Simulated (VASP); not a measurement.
# TiZn (F-43m) in VASP: a series of runs

Runs on TiZn. Level: PBEsol. Tasks: single point, relaxation of cell and atoms.

Program: VASP 6.6.1. These are calculated values, not measurements. Logs are shortened: lines on timing, memory, paths and dates and some standing lists are left out, and cuts for length are marked.

## 1. The cell of the first run

Symmetry: F-43m, No. 216, cubic system. Conventional cell: a = 5.661 Å, b = 5.661 Å, c = 5.661 Å, α = 90.00°, β = 90.00°, γ = 90.00°. Within 3.2 Å of Zn (site symmetry -43m) lie 4 Ti at 2.45 Å. Ti (site symmetry -43m) has 4 Zn at 2.45 Å within 3.2 Å.

## 2. Single point, PBEsol

INCAR

```
PREC = Accurate
ENCUT = 500
EDIFF = 1E-6
ISMEAR = 1
SIGMA = 0.05
LREAL = False
LASPH = True
NELM = 120
ALGO = Normal
ISIF = 2
LWAVE = False
LCHARG = False
GGA = PS
NBANDS = 19
GGA_COMPAT = False
```

KPOINTS

```
regular mesh
0
Gamma
  6 6 6
```

POSCAR

```
TiZn
1.0
    0.0000000000      2.8307367467      2.8307367467
    2.8307367467      0.0000000000      2.8307367467
    2.8307367467      2.8307367467      0.0000000000
Zn Ti
1 1
Direct
    0.0000000000      0.0000000000      0.0000000000
    0.2500000000      0.2500000000      0.2500000000
```

Potentials or basis: VASP PAW PBE potentials, release 64 (Zn, Ti_sv).

Launch:

```
$ cat potpaw_PBE.64/Zn/POTCAR potpaw_PBE.64/Ti_sv/POTCAR > POTCAR
$ mpirun -np 1 vasp_std > vasp.out
```

OUTCAR:

```text
PREC = Accurate
   ENCUT = 500
   EDIFF = 1E-6
   ISMEAR = 1
   LREAL = False
   LASPH = True
   NELM = 120
   ISIF = 2
   GGA = PS

 ion  position               nearest neighbor table
   1  0.000  0.000  0.000-   2 2.45   2 2.45   2 2.45   2 2.45
   2  0.250  0.250  0.250-   1 2.45   1 2.45   1 2.45   1 2.45

  LATTYP: Found a face centered cubic cell.
 ALAT       =     5.6614734934

  Lattice vectors:

 A1 = (   0.0000000000,   2.8307367467,   2.8307367467)
 A2 = (   2.8307367467,   0.0000000000,   2.8307367467)
 A3 = (   2.8307367467,   2.8307367467,   0.0000000000)

Analysis of symmetry for initial positions (statically):
=====================================================================
 Subroutine PRICEL returns:
 Original cell was already a primitive cell.

 Routine SETGRP: Setting up the symmetry group for a
 face centered cubic supercell.

 Subroutine GETGRP returns: Found 24 space group operations
 (whereof 24 operations were pure point group operations)
 out of a pool of 48 trial point group operations.

The static configuration has the point symmetry T_d .

Analysis of symmetry for dynamics (positions and initial velocities):
=====================================================================
 Subroutine PRICEL returns:
 Original cell was already a primitive cell.

 Routine SETGRP: Setting up the symmetry group for a
 face centered cubic supercell.

 Subroutine GETGRP returns: Found 24 space group operations
 (whereof 24 operations were pure point group operations)
 out of a pool of 48 trial point group operations.

The dynamic configuration has the point symmetry T_d .

 Subroutine INISYM returns: Found 24 space group operations
 (whereof 24 operations are pure point group operations),
 and found     1 'primitive' translations

----------------------------------------------------------------------------------------

                                     Primitive cell

  volume of cell :      45.3658

  direct lattice vectors                    reciprocal lattice vectors
     0.000000000  2.830736747  2.830736747    -0.176632462  0.176632462  0.176632462
     2.830736747  0.000000000  2.830736747     0.176632462 -0.176632462  0.176632462
     2.830736747  2.830736747  0.000000000     0.176632462  0.176632462 -0.176632462

  length of vectors
     4.003266299  4.003266299  4.003266299     0.305936398  0.305936398  0.305936398

  position of ions in fractional coordinates (direct lattice)
     0.000000000  0.000000000  0.000000000
     0.250000000  0.250000000  0.250000000

  ion indices of the primitive-cell ions
   primitive index   ion index
                 1           1
                 2           2

----------------------------------------------------------------------------------------

 KPOINTS: regular mesh

Automatic generation of k-mesh.
 Grid dimensions read from file:
 generate k-points for:    6    6    6

 Generating k-lattice:

  Cartesian coordinates                     Fractional coordinates (reciprocal lattice)
    -0.029438744  0.029438744  0.029438744     0.166666667  0.000000000  0.000000000
     0.029438744 -0.029438744  0.029438744     0.000000000  0.166666667  0.000000000
     0.029438744  0.029438744 -0.029438744     0.000000000  0.000000000  0.166666667

  Length of vectors
     0.050989400  0.050989400  0.050989400

  Shift w.r.t. Gamma in fractional coordinates (k-lattice)
     0.000000000  0.000000000  0.000000000

 Subroutine IBZKPT returns following result:
 ===========================================

 Found     16 irreducible k-points:

 Following reciprocal coordinates:
            Coordinates               Weight
  0.000000  0.000000  0.000000      1.000000
  0.166667  0.000000  0.000000      8.000000
  0.333333  0.000000  0.000000      8.000000
  0.500000  0.000000  0.000000      4.000000
  0.166667  0.166667  0.000000      6.000000
  0.333333  0.166667  0.000000     24.000000
[... 8 lines left out ...]
 -0.333333  0.333333  0.166667     24.000000
 -0.333333  0.500000  0.166667     12.000000
   k-points           NKPTS =     16   k-points in BZ     NKDIM =     16   number of bands    NBANDS=     19
   number of dos      NEDOS =    301   number of ions     NIONS =      2
   total plane-waves  NPLWV =  27000
   dimension x,y,z NGX =    30 NGY =   30 NGZ =   30
   dimension x,y,z NGXF=    60 NGYF=   60 NGZF=   60
   ions per type =               1   1
   NGX,Y,Z   is equivalent  to a cutoff of  12.46, 12.46, 12.46 a.u.
   NGXF,Y,Z  is equivalent  to a cutoff of  24.92, 24.92, 24.92 a.u.
 SYSTEM =  unknown system
   PREC   = accura    normal or accurate (medium, high low for compatibility)
   ISTART =      0    job   : 0-new  1-cont  2-samecut
   ICHARG =      2    charge: 1-file 2-atom 10-const
   ISPIN  =      1    spin polarized calculation?
   LNONCOLLINEAR =      F non collinear calculations
   LSORBIT =      F    spin-orbit coupling
   LASPH  =      T    aspherical Exc in radial PAW
   ENCUT  =  500.0 eV  36.75 Ry    6.06 a.u.   7.30  7.30  7.30*2*pi/ulx,y,z
   NELM   =    120;   NELMIN=  2; NELMDL= -5     # of ELM steps
   EDIFF  = 0.1E-05   stopping-criterion for ELM
   LREAL  =      F    real-space projection
   EDIFFG = 0.1E-04   stopping-criterion for IOM
   NSW    =      0    number of steps for IOM
   IBRION =     -1    ionic relax: 0-MD 1-quasi-New 2-CG
   NFREE  =      0    steps in history (QN), initial steepest desc. (CG)
   ISIF   =      2    stress and relaxation
   ISYM   =      2    0-nonsym 1-usesym 2-fastsym
   POTIM  = 0.5000    time-step for ionic-motion
   TEBEG  =    0.0;   TEEND  =   0.0 temperature during run
   PSTRESS=    0.0 pullay stress
   NELECT =      24.0000    total number of electrons
   NUPDOWN=      -1.0000    fix difference up-down
   EMIN   =  10.00;   EMAX   =-10.00  energy-range for DOS
   EFERMI =   0.00;   METHOD = LEGACY
   ISMEAR =     1;   SIGMA  =   0.05  broadening in eV -4-tet -1-fermi 0-gaus
   EFERMI_NEDOS =   21; number of points for ismear=-14 and -15
   IALGO  =     38    algorithm
   IMIX   =      4    mixing-type and parameters
     AMIX     =   0.40;   BMIX     =  1.00
     AMIX_MAG =   1.60;   BMIX_MAG =  1.00
  volume/ion in A,a.u.               =      22.68       153.07
  Fermi-wavevector in a.u.,A,eV,Ry     =   1.324044  2.502080 23.852273  1.753093
  Thomas-Fermi vector in A             =   2.453608
   LORBIT       =      0    0 simple, 1 ext, 2 COOP (PROOUT), +10 PAW based schemes
   GGA     = PS    functional components
   LHFCALC =     F    Hartree Fock is set to
   AEXX    =    0.0000 exact exchange contribution
   IVDW    =     0    specifies the selected vdW correction
   LEPSILON=     F    determine dielectric tensor
   LRPA    =     F    only Hartree local field effects (RPA)
 non-spin polarized calculation
 Methfessel and Paxton  Order N= 1 SIGMA  =   0.05
  energy-cutoff  :      500.00
  volume of cell :       45.37
 maximum number of plane-waves:      1167
 NGX is ok and might be reduce to    30
   NGX = 15   NGY = 15   NGZ = 15

 number of electron      24.0000012 magnetization

 Free energy of the ion-electron system (eV)
  ---------------------------------------------------
  ext. energy  EPLUGINS =         0.00000000
  ---------------------------------------------------
  free energy    TOTEN  =        -7.21236820 eV

  energy without entropy =       -7.21335481  energy(sigma->0) =       -7.21269707

 E-fermi :   2.9039     XC(G=0):  -9.8726

 val. band max:        2.8437908132   @ k =  -0.1667   0.1667   0.0000
 cond. band min:       2.9206289070   @ k =   0.5000   0.3333   0.0000
 fundamental gap:      0.0768380937
 Fermi energy:         2.9038530075

 k-point     1 :       0.0000    0.0000    0.0000
  band No.  band energies     occupation
      1     -54.0860      2.00000
      2     -30.4537      2.00000
      3     -30.4537      2.00000
      4     -30.4537      2.00000
      5      -4.5797      2.00000
      6      -4.5797      2.00000
[... 11 lines left out ...]
     18      11.8631      0.00000
     19      11.8631      0.00000

 k-point     2 :       0.1667    0.0000    0.0000
  band No.  band energies     occupation
      1     -54.0856      2.00000
      2     -30.4596      2.00000
      3     -30.4545      2.00000
      4     -30.4545      2.00000
      5      -4.5900      2.00000
      6      -4.5900      2.00000
[... 11 lines left out ...]
     18      10.7707      0.00000
     19      11.5098      0.00000

 k-point     3 :       0.3333    0.0000    0.0000
  band No.  band energies     occupation
      1     -54.0847      2.00000
      2     -30.4714      2.00000
      3     -30.4561      2.00000
      4     -30.4561      2.00000
      5      -4.6167      2.00000
      6      -4.5876      2.00000
[... 11 lines left out ...]
     18       9.6205      0.00000
     19      11.2313      0.00000

 k-point     4 :       0.5000    0.0000    0.0000
  band No.  band energies     occupation
      1     -54.0842      2.00000
      2     -30.4773      2.00000
      3     -30.4569      2.00000
      4     -30.4569      2.00000
      5      -4.6309      2.00000
      6      -4.5785      2.00000
[... 11 lines left out ...]
     18       9.0833      0.00000
     19      10.9620      0.00000

 k-point     5 :       0.1667    0.1667    0.0000
  band No.  band energies     occupation
      1     -54.0854      2.00000
      2     -30.4597      2.00000
      3     -30.4557      2.00000
      4     -30.4557      2.00000
      5      -4.6249      2.00000
      6      -4.5724      2.00000
[... 11 lines left out ...]
     18       9.9722      0.00000
     19      11.2381      0.00000
[... 158 lines left out ...]
      2     -30.4773      2.00000
      3     -30.4618      2.00000
      4     -30.4618      2.00000
      5      -4.6652      2.00000
      6      -4.6031      2.00000
[... 11 lines left out ...]
     18       5.7836      0.00000
     19      10.4653      0.00000

 k-point    14 :       0.5000    0.3333    0.1667
  band No.  band energies     occupation
      1     -54.0841      2.00000
      2     -30.4717      2.00000
      3     -30.4631      2.00000
      4     -30.4588      2.00000
      5      -4.6415      2.00000
      6      -4.5975      2.00000
[... 11 lines left out ...]
     18       7.7671      0.00000
     19      12.0390      0.00000

 k-point    15 :      -0.3333    0.3333    0.1667
  band No.  band energies     occupation
      1     -54.0838      2.00000
      2     -30.4725      2.00000
      3     -30.4661      2.00000
      4     -30.4600      2.00000
      5      -4.6403      2.00000
      6      -4.6033      2.00000
[... 11 lines left out ...]
     18       6.9900      0.00000
     19      11.9592      0.00000

 k-point    16 :      -0.3333    0.5000    0.1667
  band No.  band energies     occupation
      1     -54.0836      2.00000
      2     -30.4736      2.00000
      3     -30.4655      2.00000
      4     -30.4619      2.00000
      5      -4.6524      2.00000
      6      -4.6116      2.00000
[... 11 lines left out ...]
     18       6.2246      0.00000
     19      11.8691      0.00000

------------------------ aborting loop because EDIFF is reached ----------------------------------------

  FORCE on cell =-STRESS in cart. coord.  units (eV):
  Direction    XX          YY          ZZ          XY          YZ          ZX
  --------------------------------------------------------------------------------------
  -------------------------------------------------------------------------------------
  Total        0.0406611      0.0406611      0.0406611      0.0000000      0.0000000      0.0000000
  in kB        1.4360211      1.4360211      1.4360211      0.0000000      0.0000000      0.0000000
  external PRESSURE =       1.4360211 kB  Pullay stress =       0.0000000 kB

 VOLUME and BASIS-vectors are now :
 -----------------------------------------------------------------------------
  energy-cutoff  :      500.00
  volume of cell :       45.37
      direct lattice vectors                 reciprocal lattice vectors
     0.000000000  2.830736747  2.830736747    -0.176632462  0.176632462  0.176632462
     2.830736747  0.000000000  2.830736747     0.176632462 -0.176632462  0.176632462
     2.830736747  2.830736747  0.000000000     0.176632462  0.176632462 -0.176632462

 POSITION                                       TOTAL-FORCE (eV/Angst)
 -----------------------------------------------------------------------------------
      0.00000      0.00000      0.00000         0.000000     -0.000000      0.000000
      1.41537      1.41537      1.41537        -0.000000      0.000000     -0.000000
 -----------------------------------------------------------------------------------
    total drift:                               -0.000000     -0.000000     -0.000000

  FREE ENERGIE OF THE ION-ELECTRON SYSTEM (eV)
  ---------------------------------------------------
  free  energy   TOTEN  =        -7.2123681965 eV

  energy  without entropy=       -7.2133548053  energy(sigma->0) =       -7.21269707
```

Wall time 12 s (1 thread of Intel Xeon Platinum 8488C (Sapphire Rapids), shared host); peak memory 0.16 GiB.

Results:

* Free energy: -7.2124 eV
* Pressure: 0.1 GPa
* Band gap on the k mesh: zero (bands 12 and 13 overlap by 0.74 eV)

Caveat: the PAW data sets were made with another functional, which shifts forces and pressure a little.

## 3. Relaxation of cell and atoms, PBEsol

This run uses another cell than the first one, of 28.79 Å³/atom.

INCAR

```
PREC     = Accurate       # precision mode
ENCUT    = 500            # plane-wave cutoff, eV
EDIFF    = 1E-7           # SCF threshold, eV
ISMEAR   = 1              # smearing method
SIGMA    = 0.05           # smearing width, eV
LREAL    = F              # projectors in reciprocal space
LASPH    = T              # aspherical terms in the spheres
NELM     = 120            # most SCF steps
ALGO     = Normal         # electronic algorithm
ISIF     = 3              # what is computed and relaxed
LWAVE    = F              # write WAVECAR
LCHARG   = F              # write CHGCAR
GGA      = PS             # functional
IBRION   = 2              # ionic algorithm
NSW      = 80             # ionic steps
EDIFFG   = -0.03          # ionic threshold
GGA_COMPAT= F            
NELMIN   = 4
```

KPOINTS is that of step 2.

POSCAR

```
TiZn
1.0
    0.0000000000      3.0650000000      3.0650000000
    3.0650000000      0.0000000000      3.0650000000
    3.0650000000      3.0650000000      0.0000000000
Zn Ti
1 1
Direct
    0.0000000000      0.0000000000      0.0000000000
    0.2500000000      0.2500000000      0.2500000000
```

Potentials or basis: VASP PAW PBE potentials, release 64 (Zn, Ti_sv).

Launch:

```
$ cat potpaw_PBE.64/Zn/POTCAR potpaw_PBE.64/Ti_sv/POTCAR > POTCAR
$ mpirun -np 1 vasp_std > vasp.out
```

Run time: 30 s. Hardware: 1 thread of Intel Xeon Platinum 8488C (Sapphire Rapids), shared host; peak memory 0.19 GiB.

Results (log left out):

| Property | Result |
| --- | --- |
| Free energy | -7.2147 eV |
| Relaxed volume | 22.79 Å³/atom |
| Relaxed cell | a = 4.010 Å, b = 4.010 Å, c = 4.010 Å, α = 60.00°, β = 60.00°, γ = 60.00° |
| Space group after relaxing (to 0.1 Å) | F-43m (No. 216) |
| Energy gained by relaxing | 178.6 meV/atom |
| Ionic steps | 3 |
| Pressure after relaxing | -0.1 GPa |
| Band gap on the k mesh | zero (bands 12 and 13 overlap by 0.74 eV) |

The path:
```csv
step,energy change (eV),largest force (eV/Å),pressure (GPa),volume (Å³)
1,0.0000,0.0000,-7.67,57.59
2,-0.3506,0.0000,-1.49,46.85
3,-0.3571,0.0000,-0.12,45.58
```

Final structure:
```yaml
crystal:
  lattice:
    - [0.00000, 2.83528, 2.83528]
    - [2.83528, 0.00000, 2.83528]
    - [2.83528, 2.83528, 0.00000]
  atoms:
    - { symbol: Zn, position: [0.00000, 0.00000, 0.00000] }
    - { symbol: Ti, position: [0.25000, 0.25000, 0.25000] }
```

Levels at points of the mesh, in eV from the Fermi level:
```csv
k point,band 9,band 10,band 11,band 12,band 13,band 14,band 15,band 16
"(0.00, 0.00, 0.00)",-7.44,-6.61,-0.33,-0.33,-0.33,1.07,1.07,8.08
"(0.50, 0.00, 0.00)",-7.41,-4.33,-1.95,-0.10,-0.10,1.26,1.26,1.77
"(0.50, 0.50, 0.00)",-7.35,-3.45,-2.06,0.24,1.02,1.02,1.24,2.31
```

Caveat: the volume moved by over 15 % at a fixed basis, so the end points are rough; the PAW data sets were made with another functional, which shifts forces and pressure a little.

The gap in the log of VASP goes by the Fermi energy; the results here count the filled bands.